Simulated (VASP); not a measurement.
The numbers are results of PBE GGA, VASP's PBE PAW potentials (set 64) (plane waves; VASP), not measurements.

A VASP calculation is set up with these files.

INCAR:
```
ALGO=Normal
EDIFF=1E-6
ENCUT=400
GGA=PE
ISMEAR=0
LASPH=.True.
LCHARG=.True.
LMAXMIX=4
LREAL=.False.
LWAVE=.False.
NELM=100
PREC=Accurate
SIGMA=0.05
SYSTEM=ZnCu2GeS4
```

POSCAR:
```
ZnCu2GeS4
1
   -2.6764003863     2.6764004694     5.3299246824
    2.6764003863    -2.6764004694     5.3299246824
    2.6764004694     2.6764003863    -5.3299246824
Cu Zn Ge S
2 1 1 4
Direct
  1.0000000000   1.0000000000   0.0000000000
  0.7500000000   0.2500000000   0.5000000000
  0.2500000000   0.7500000000   0.5000000000
  0.5000000000   0.5000000000   0.0000000000
  0.6287213036   0.6198394112   0.4944222314
  0.1254171798   0.1342990722   0.5055777686
  0.3801605888   0.8745828202   0.0088818923
  0.8657009278   0.3712786964   0.9911181077
```

File KPOINTS:
```
Automatic mesh
0
Gamma
5 5 5
0 0 0
```

POTCAR, in this order: Cu Zn Ge_d S (PBE.64 set). Program: vasp_std.

The run wrote:

**OUTCAR**
```
 ion  position               nearest neighbor table
   1  0.000  0.000  0.000-   8 2.32   6 2.32   5 2.32   7 2.32
   2  0.750  0.250  0.500-   7 2.30   5 2.30   6 2.30   8 2.30
   3  0.250  0.750  0.500-   7 2.35   8 2.35   6 2.35   5 2.35
   4  0.500  0.500  0.000-   8 2.28   6 2.28   5 2.28   7 2.28
   5  0.629  0.620  0.494-   4 2.28   2 2.30   1 2.32   3 2.35
   6  0.125  0.134  0.506-   4 2.28   2 2.30   1 2.32   3 2.35
   7  0.380  0.875  0.009-   4 2.28   2 2.30   1 2.32   3 2.35
   8  0.866  0.371  0.991-   4 2.28   2 2.30   1 2.32   3 2.35
  LATTYP: Found a body centered tetragonal cell.
 ALAT       =     5.3528008557
 C/A-ratio  =     1.9914526343
 Subroutine PRICEL returns:
 Original cell was already a primitive cell.
 Subroutine GETGRP returns: Found  4 space group operations
The static configuration has the point symmetry S_4 .
The dynamic configuration has the point symmetry S_4 .
 Subroutine INISYM returns: Found  4 space group operations
 Subroutine IBZKPT returns following result:
 Found     21 irreducible k-points:

 Following reciprocal coordinates:
            Coordinates               Weight
  0.000000  0.000000  0.000000      1.000000
  0.200000 -0.000000  0.000000      8.000000
  0.400000  0.000000  0.000000      8.000000
  0.200000  0.200000  0.000000      8.000000
  0.400000  0.200000  0.000000      8.000000
 -0.400000 -0.200000 -0.400000      8.000000
 -0.400000  0.200000  0.000000      8.000000
  0.400000 -0.200000 -0.200000      8.000000
 -0.200000  0.200000  0.000000      4.000000
  0.400000  0.400000 -0.000000      8.000000
 -0.400000  0.400000  0.000000      4.000000
  0.200000  0.200000  0.200000      8.000000
 -0.200000  0.200000  0.200000      4.000000
 -0.400000  0.400000  0.200000      4.000000
  0.400000 -0.400000  0.200000      4.000000
 -0.200000  0.400000  0.200000      8.000000
 -0.400000 -0.400000  0.200000      8.000000
 -0.200000 -0.400000  0.200000      8.000000
 -0.200000 -0.200000  0.200000      2.000000
 -0.400000  0.400000  0.400000      4.000000
 -0.400000 -0.400000  0.400000      2.000000
   k-points           NKPTS =     21   k-points in BZ     NKDIM =     21   number of bands    NBANDS=     43
   number of dos      NEDOS =    301   number of ions     NIONS =      8
   total plane-waves  NPLWV = 110592
   dimension x,y,z NGX =    48 NGY =   48 NGZ =   48
   dimension x,y,z NGXF=    96 NGYF=   96 NGZF=   96
   ions per type =               2   1   1   4
   PREC   = accura    normal or accurate (medium, high low for compatibility)
   ISTART =      0    job   : 0-new  1-cont  2-samecut
   ICHARG =      2    charge: 1-file 2-atom 10-const
   ISPIN  =      1    spin polarized calculation?
   LNONCOLLINEAR =      F non collinear calculations
   LSORBIT =      F    spin-orbit coupling
   INIWAV =      1    electr: 0-lowe 1-rand  2-diag
   ENCUT  =  400.0 eV  29.40 Ry    5.42 a.u.  10.66 10.66 10.66*2*pi/ulx,y,z
   NELM   =    100;   NELMIN=  2; NELMDL= -5     # of ELM steps
   EDIFF  = 0.1E-05   stopping-criterion for ELM
   LREAL  =      F    real-space projection
   NLSPLINE    = F    spline interpolate recip. space projectors
   LMAXMIX     =    4 max onsite mixed and CHGCAR
   VOSKOWN=      0    Vosko Wilk Nusair interpolation
   EDIFFG = 0.1E-04   stopping-criterion for IOM
   NSW    =      0    number of steps for IOM
   NBLOCK =      1;   KBLOCK =      1    inner block; outer block
   IBRION =     -1    ionic relax: 0-MD 1-quasi-New 2-CG
   NFREE  =      0    steps in history (QN), initial steepest desc. (CG)
   ISIF   =      2    stress and relaxation
   ISYM   =      2    0-nonsym 1-usesym 2-fastsym
   TEIN   =    0.0    initial temperature
   TEBEG  =    0.0;   TEEND  =   0.0 temperature during run
   SMASS  =  -3.00    Nose mass-parameter (am)
   PSTRESS=    0.0 pullay stress
...
```

### OSZICAR
```
       N       E                     dE             d eps       ncg     rms          rms(c)
DAV:   1     0.657977684750E+03    0.65798E+03   -0.27788E+04  2110   0.232E+03
DAV:   2     0.887826166117E+02   -0.56920E+03   -0.55193E+03  1817   0.626E+02
DAV:   3    -0.261918758201E+02   -0.11497E+03   -0.11265E+03  2239   0.207E+02
DAV:   4    -0.351651074163E+02   -0.89732E+01   -0.88576E+01  2412   0.634E+01
DAV:   5    -0.356016558521E+02   -0.43655E+00   -0.43554E+00  2612   0.140E+01    0.183E+01
DAV:   6    -0.354848654729E+02    0.11679E+00   -0.41963E+01  2817   0.104E+02    0.132E+01
DAV:   7    -0.330544345197E+02    0.24304E+01   -0.11663E+01  2380   0.893E+01    0.822E+00
DAV:   8    -0.334207583665E+02   -0.36632E+00   -0.53574E+00  2828   0.266E+01    0.435E+00
DAV:   9    -0.332414397901E+02    0.17932E+00   -0.18440E+00  2628   0.239E+01    0.906E-01
DAV:  10    -0.332346634499E+02    0.67763E-02   -0.13555E-01  2668   0.688E+00    0.283E-01
DAV:  11    -0.332361264340E+02   -0.14630E-02   -0.17676E-02  2953   0.204E+00    0.218E-01
DAV:  12    -0.332363612381E+02   -0.23480E-03   -0.24567E-03  2908   0.122E+00    0.776E-02
DAV:  13    -0.332364992323E+02   -0.13799E-03   -0.55789E-04  2670   0.304E-01    0.474E-02
DAV:  14    -0.332364883834E+02    0.10849E-04   -0.26125E-04  2900   0.330E-01    0.206E-02
DAV:  15    -0.332364949312E+02   -0.65477E-05   -0.52930E-05  2724   0.105E-01    0.663E-03
DAV:  16    -0.332364978105E+02   -0.28793E-05   -0.58096E-06  2092   0.233E-02    0.328E-03
DAV:  17    -0.332364982042E+02   -0.39368E-06   -0.76618E-07  1420   0.158E-02
   1 F= -.33236498E+02 E0= -.33236498E+02  d E =-.221418E-14
```

OUTCAR:
```
------------------------ aborting loop because EDIFF is reached ----------------------------------------
  FORCE on cell =-STRESS in cart. coord.  units (eV):
  Direction    XX          YY          ZZ          XY          YZ          ZX
  --------------------------------------------------------------------------------------
  Total        0.0121698      0.0121698     -0.0913686     -0.0000000      0.0000000      0.0000000
  in kB        0.1276769      0.1276769     -0.9585708     -0.0000001      0.0000000      0.0000000
  external PRESSURE =      -0.2344057 kB  Pullay stress =       0.0000000 kB
  volume of cell :      152.72
      direct lattice vectors                 reciprocal lattice vectors
    -2.676400386  2.676400469  5.329924682     0.000000003  0.186818084  0.093809956
     2.676400386 -2.676400469  5.329924682     0.186818084 -0.000000003  0.093809956
     2.676400469  2.676400386 -5.329924682     0.186818087  0.186818081  0.000000000
  FREE ENERGIE OF THE ION-ELECTRON SYSTEM (eV)
  ---------------------------------------------------
  free  energy   TOTEN  =       -33.2364982042 eV

  energy  without entropy=      -33.2364982042  energy(sigma->0) =      -33.23649820
```
(Selected blocks of OUTCAR.)

OUTCAR:
```
 val. band max:        4.4648735380   @ k =   0.0000   0.0000   0.0000

 cond. band min:       4.9935848841   @ k =   0.0000   0.0000   0.0000


 Fermi energy:         4.7166289727

 k-point     1 :       0.0000    0.0000    0.0000
  band No.  band energies     occupation
      1     -21.0967      2.00000
      2     -21.0949      2.00000
      3     -21.0949      2.00000
      4     -21.0579      2.00000
      5     -21.0559      2.00000
      6     -10.3878      2.00000
      7      -8.6187      2.00000
      8      -8.6133      2.00000
      9      -8.6133      2.00000
     10      -4.4714      2.00000
     11      -2.6537      2.00000
     12      -2.5717      2.00000
     13      -2.5717      2.00000
     14      -2.5696      2.00000
     15      -2.5019      2.00000
     16      -1.1335      2.00000
     17      -0.6274      2.00000
     18      -0.5129      2.00000
     19      -0.3596      2.00000
     20      -0.3596      2.00000
     21      -0.0873      2.00000
     22       0.8011      2.00000
     23       0.8011      2.00000
     24       1.1884      2.00000
     25       1.2624      2.00000
     26       1.2624      2.00000
     27       2.3695      2.00000
     28       2.3991      2.00000
     29       2.5994      2.00000
     30       2.8356      2.00000
     31       2.8892      2.00000
     32       2.8892      2.00000
     33       3.0380      2.00000
     34       4.3819      2.00000
     35       4.3819      2.00000
     36       4.4649      2.00000
     37       4.9936      0.00000
     38       6.5218      0.00000
     39       7.3206      0.00000
     40       8.2909      0.00000
     41       8.2909      0.00000
     42       9.1809      0.00000
     43       9.2466      0.00000

 k-point     2 :       0.2000   -0.0000    0.0000
  band No.  band energies     occupation
      1     -21.0967      2.00000
      2     -21.0949      2.00000
      3     -21.0949      2.00000
      4     -21.0578      2.00000
      5     -21.0558      2.00000
...
```

The structure was generated: ZnCu2GeS4 was put into the kesterite type (I-4), which need not be its known phase. It was relaxed first.
